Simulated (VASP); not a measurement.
A convergence study with VASP on ZnSe (zinc blende): a few settings are varied, all else stays as given below, so the limit is that of these other settings. The cell's lengths are 1 % over those of the tabulated start and one atom is moved, so it is off equilibrium.

```
CELL_PARAMETERS angstrom
      0.00000     2.86335     2.86335
      2.86335     0.00000     2.86335
      2.86335     2.86335     0.00000
ATOMIC_POSITIONS crystal
  Zn 0.00000 0.00000 0.00000
  Se 0.23942 0.26058 0.26058
```

Computed with PBE GGA, VASP's PBE PAW potentials (set 64) (plane waves; VASP). The last row used: ADDGRID = .TRUE., 500 eV cut-off, 9×9×9 Γ-centred mesh, Gaussian smearing of 0.050 eV, potentials Zn Se.

Gaps are read on the run's mesh, which can miss a band edge.

```csv
setting,E (eV/atom),pressure (GPa),gap on the mesh (eV),plane waves
"ADDGRID = unset, ENCUT = 200, PREC = Low",-2.7836,-28.92,1.136,310
"ADDGRID = unset, ENCUT = 200, PREC = Normal",-2.7832,-28.82,1.136,310
"ADDGRID = .TRUE., ENCUT = 200, PREC = Normal",-2.7819,-28.78,1.135,310
"ADDGRID = .TRUE., ENCUT = 200, PREC = Accurate",-2.7786,-28.90,1.135,310
"ADDGRID = unset, ENCUT = 300, PREC = Low",-3.0139,0.29,1.103,562
"ADDGRID = unset, ENCUT = 300, PREC = Normal",-3.0116,0.43,1.101,562
"ADDGRID = .TRUE., ENCUT = 300, PREC = Normal",-3.0113,0.42,1.101,562
"ADDGRID = .TRUE., ENCUT = 300, PREC = Accurate",-3.0112,0.42,1.101,562
"ADDGRID = unset, ENCUT = 400, PREC = Low",-3.0138,0.13,1.107,881
"ADDGRID = unset, ENCUT = 400, PREC = Normal",[?],[?],1.105,881
"ADDGRID = .TRUE., ENCUT = 400, PREC = Normal",-3.0110,0.27,1.105,881
"ADDGRID = .TRUE., ENCUT = 400, PREC = Accurate",-3.0110,0.27,1.105,881
"ADDGRID = unset, ENCUT = 500, PREC = Low",[?],[?],[?],1243
"ADDGRID = unset, ENCUT = 500, PREC = Normal",-3.0116,0.49,1.106,1243
"ADDGRID = .TRUE., ENCUT = 500, PREC = Normal",-3.0116,0.49,1.106,1243
"ADDGRID = .TRUE., ENCUT = 500, PREC = Accurate",-3.0116,0.49,1.106,1243
```

Task: Some entries are withheld; supply them.

Result: 
- ADDGRID = unset, ENCUT = 400, PREC = Normal, E (eV/atom): -3.0111
- ADDGRID = unset, ENCUT = 400, PREC = Normal, pressure (GPa): 0.28
- ADDGRID = unset, ENCUT = 500, PREC = Low, E (eV/atom): -3.0144
- ADDGRID = unset, ENCUT = 500, PREC = Low, pressure (GPa): 0.36
- ADDGRID = unset, ENCUT = 500, PREC = Low, gap on the mesh (eV): 1.108

Left out are rungs that failed or repeat a setting and relaxations that didn't move; long series are thinned to 24 rows.

The compound is ZnSe in the zinc blende structure. The cell was not relaxed at this level, it is distorted from the ideal structure.
